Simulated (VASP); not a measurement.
Method: PBE GGA with D3 dispersion (zero damping), VASP's PBE PAW potentials (set 64) (plane waves; VASP 6.6.1).

VASP input:

### INCAR
```
ALGO = Normal
EDIFF = 1E-7
ENCUT = 520
GGA = PE
ICHARG = 11
ISMEAR = 0
IVDW = 11
LASPH = T
LCHARG = F
LMAXMIX = 4
LORBIT = 11
LREAL = F
LWAVE = F
NELM = 100
PREC = Accurate
SIGMA = 0.05
SYSTEM = Bi
```

POSCAR:
```
Bi
1.0
  4.1312112528  -2.2828387420  -0.0162675070
  4.1312112528   2.2828387420  -0.0162675070
  2.8845274285   0.0000000000   3.7360440702
Bi
2
Cart
  2.6294994081  -0.0000000000   0.8736358312
  8.5174505260   0.0000000000   2.8298732250
```

**KPOINTS**
```
k-points along high-symmetry lines
12
Line-mode
Reciprocal
  0.000000   0.000000   0.000000 ! GAMMA
 -0.500000  -0.500000  -0.500000 ! T

 -0.500000  -0.500000  -0.500000 ! T
 -0.240257  -0.759743  -0.500000 ! H_2

  0.240257  -0.500000  -0.240257 ! H_0
 -0.000000  -0.500000   0.000000 ! L

 -0.000000  -0.500000   0.000000 ! L
  0.000000   0.000000   0.000000 ! GAMMA

  0.000000   0.000000   0.000000 ! GAMMA
  0.370129  -0.370129   0.000000 ! S_0

 -0.000000  -0.629871  -0.370129 ! S_2
  0.000000  -0.500000  -0.500000 ! F

  0.000000  -0.500000  -0.500000 ! F
  0.000000   0.000000   0.000000 ! GAMMA
```

POTCAR, in this order: Bi_d (PBE.64 set). Program: vasp_std. Read from the step before: CHGCAR.

What VASP printed:

File OUTCAR:
```
 ion  position               nearest neighbor table
   1  0.236  0.236  0.236-   2 3.10   2 3.10   2 3.10   2 3.49   2 3.49   2 3.49
   2  0.764  0.764  0.764-   1 3.10   1 3.10   1 3.10   1 3.49   1 3.49   1 3.49
  LATTYP: Found a trigonal (rhomboedric) cell.
 ALAT       =     4.7200131111
 COS(alpha) =     0.5321634489
 Subroutine PRICEL returns:
 Original cell was already a primitive cell.
 Subroutine GETGRP returns: Found 12 space group operations
The static configuration has the point symmetry D_3d.
The dynamic configuration has the point symmetry D_3d.
 Subroutine INISYM returns: Found 12 space group operations
   k-points           NKPTS =     84   k-points in BZ     NKDIM =     84   number of bands    NBANDS=     19
   number of dos      NEDOS =    301   number of ions     NIONS =      2
   total plane-waves  NPLWV =  46656
   dimension x,y,z NGX =    36 NGY =   36 NGZ =   36
   dimension x,y,z NGXF=    72 NGYF=   72 NGZF=   72
   ions per type =               2
   PREC   = accura    normal or accurate (medium, high low for compatibility)
   ISTART =      0    job   : 0-new  1-cont  2-samecut
   ICHARG =     11    charge: 1-file 2-atom 10-const
   ISPIN  =      1    spin polarized calculation?
   LNONCOLLINEAR =      F non collinear calculations
   LSORBIT =      F    spin-orbit coupling
   INIWAV =      1    electr: 0-lowe 1-rand  2-diag
   ENCUT  =  520.0 eV  38.22 Ry    6.18 a.u.   8.78  8.78  8.78*2*pi/ulx,y,z
   NELM   =    100;   NELMIN=  2; NELMDL= -5     # of ELM steps
   EDIFF  = 0.1E-06   stopping-criterion for ELM
   LREAL  =      F    real-space projection
   NLSPLINE    = F    spline interpolate recip. space projectors
   LMAXMIX     =    4 max onsite mixed and CHGCAR
   VOSKOWN=      0    Vosko Wilk Nusair interpolation
   EDIFFG = 0.1E-05   stopping-criterion for IOM
   NSW    =      0    number of steps for IOM
   NBLOCK =      1;   KBLOCK =      1    inner block; outer block
   IBRION =     -1    ionic relax: 0-MD 1-quasi-New 2-CG
   NFREE  =      0    steps in history (QN), initial steepest desc. (CG)
   ISIF   =      2    stress and relaxation
   ISYM   =      2    0-nonsym 1-usesym 2-fastsym
   TEIN   =    0.0    initial temperature
   TEBEG  =    0.0;   TEEND  =   0.0 temperature during run
   SMASS  =  -3.00    Nose mass-parameter (am)
   PSTRESS=    0.0 pullay stress
   NELECT =      30.0000    total number of electrons
   EFERMI =   0.00;   METHOD = LEGACY
   ISMEAR =     0;   SIGMA  =   0.05  broadening in eV -4-tet -1-fermi 0-gaus
   IALGO  =     38    algorithm
   LDIAG  =      T    sub-space diagonalisation (order eigenvalues)
   IMIX   =      4    mixing-type and parameters
     AMIX     =   0.40;   BMIX     =  1.00
     AMIX_MAG =   1.60;   BMIX_MAG =  1.00
     AMIN     =   0.10
   GGA     = PE    functional components
   VOSKOWN =     0    Vosko Wilk Nusair interpolation
   LHFCALC =     F    Hartree Fock is set to
   LHFONE  =     F    Hartree Fock one center treatment
   AEXX    =    0.0000 exact exchange contribution
   IVDW    =    11    specifies the selected vdW correction
   LEPSILON=     F    determine dielectric tensor
   LRPA    =     F    only Hartree local field effects (RPA)
  energy-cutoff  :      520.00
  volume of cell :       70.68
      direct lattice vectors                 reciprocal lattice vectors
     4.131211253 -2.282838742 -0.016267507     0.120663036 -0.219025545 -0.093161598
     4.131211253  2.282838742 -0.016267507     0.120663036  0.219025545 -0.093161598
     2.884527429  0.000000000  3.736044070     0.001050784  0.000000000  0.266851506
 k-point     1 :   0.0000 0.0000 0.0000  plane waves:    1917
 k-point     2 :  -0.0455-0.0455-0.0455  plane waves:    1914
 k-point     3 :  -0.0909-0.0909-0.0909  plane waves:    1896
 k-point     4 :  -0.1364-0.1364-0.1364  plane waves:    1902
 k-point     5 :  -0.1818-0.1818-0.1818  plane waves:    1908
 k-point     6 :  -0.2273-0.2273-0.2273  plane waves:    1899
 k-point     7 :  -0.2727-0.2727-0.2727  plane waves:    1911
 k-point     8 :  -0.3182-0.3182-0.3182  plane waves:    1928
 k-point     9 :  -0.3636-0.3636-0.3636  plane waves:    1943
...
```

### OSZICAR
```
       N       E                     dE             d eps       ncg     rms          rms(c)
DAV:   1     0.298119383264E+03    0.29812E+03   -0.16730E+04  3192   0.190E+03
DAV:   2     0.186043513272E+02   -0.27952E+03   -0.27482E+03  3204   0.458E+02
DAV:   3    -0.515500570133E+01   -0.23759E+02   -0.23000E+02  3696   0.155E+02
DAV:   4    -0.600401654899E+01   -0.84901E+00   -0.84404E+00  3685   0.317E+01
DAV:   5    -0.604491758016E+01   -0.40901E-01   -0.40893E-01  4331   0.638E+00
DAV:   6    -0.604597923109E+01   -0.10617E-02   -0.10616E-02  4371   0.885E-01
DAV:   7    -0.604600387470E+01   -0.24644E-04   -0.24644E-04  4333   0.113E-01
DAV:   8    -0.604600427297E+01   -0.39827E-06   -0.39874E-06  4362   0.166E-02
DAV:   9    -0.604600428070E+01   -0.77343E-08   -0.67638E-08  2373   0.231E-03
   1 F= -.66644327E+01 E0= -.66633711E+01  d E =-.212328E-02
```

**OUTCAR**
```
 val. band max:        6.2092826710   @ k =  -0.4292  -0.5708  -0.5000

 cond. band min:       6.2610689604   @ k =  -0.4528  -0.5472  -0.5000



 k-point     1 :       0.0000    0.0000    0.0000
  band No.  band energies     occupation
      1     -16.6330      2.00000
      2     -16.6330      2.00000
      3     -16.4881      2.00000
      4     -16.4881      2.00000
      5     -16.4758      2.00000
      6     -16.3118      2.00000
      7     -16.3026      2.00000
      8     -16.3026      2.00000
      9     -16.1817      2.00000
     10     -16.1817      2.00000
     11      -6.7481      2.00000
     12      -1.2108      2.00000
     13       4.8474      2.00000
     14       5.0581      2.00000
     15       5.0581      2.00000
     16       8.9078      0.00000
     17       9.2654      0.00000
     18       9.2654      0.00000
     19      11.8604      0.00000

 k-point     2 :      -0.0455   -0.0455   -0.0455
  band No.  band energies     occupation
      1     -16.6314      2.00000
      2     -16.6314      2.00000
      3     -16.4874      2.00000
      4     -16.4874      2.00000
      5     -16.4751      2.00000
      6     -16.3124      2.00000
      7     -16.3031      2.00000
      8     -16.3031      2.00000
      9     -16.1834      2.00000
     10     -16.1834      2.00000
     11      -6.7318      2.00000
     12      -1.2571      2.00000
     13       4.8649      2.00000
     14       5.0646      2.00000
     15       5.0646      2.00000
     16       8.8443      0.00000
     17       9.2048      0.00000
     18       9.2048      0.00000
     19      11.6787      0.00000

 k-point     3 :      -0.0909   -0.0909   -0.0909
  band No.  band energies     occupation
      1     -16.6268      2.00000
      2     -16.6268      2.00000
      3     -16.4854      2.00000
      4     -16.4854      2.00000
      5     -16.4731      2.00000
      6     -16.3141      2.00000
      7     -16.3047      2.00000
      8     -16.3047      2.00000
...
```

The density is held fixed in this step, so its total energy and stress have no physical meaning. Spin-orbit coupling is left out, though it shifts bismuth's bands strongly. The valence band maximum and conduction band minimum printed are those of the sampled points along the lines only, so the small difference between them is not to be read as a band gap: bismuth is a semimetal.

The compound is Bi in the a7 structure. It was relaxed first.
